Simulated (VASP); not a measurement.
These are LDA (Ceperley-Alder, Perdew-Zunger), VASP's LDA PAW potentials (set 64) (plane waves; VASP) values and carry that method's errors.

Gaps are without spin-orbit coupling.

The volume per atom comes out as 12.43 Å³/atom and the band gap (over mesh and band path) comes out as 2.06 eV. The smallest direct gap (over mesh and band path) is 2.68 eV.

Task: Which relaxed crystal gives these values?
(A) ZnCdSeS, P3m1 (156)
(B) Li2S, Fm-3m (225)
(C) KTaO3, Pm-3m (221)
(D) TeW2Se3, P3m1 (156)

Result: C, KTaO3, Pm-3m (221)
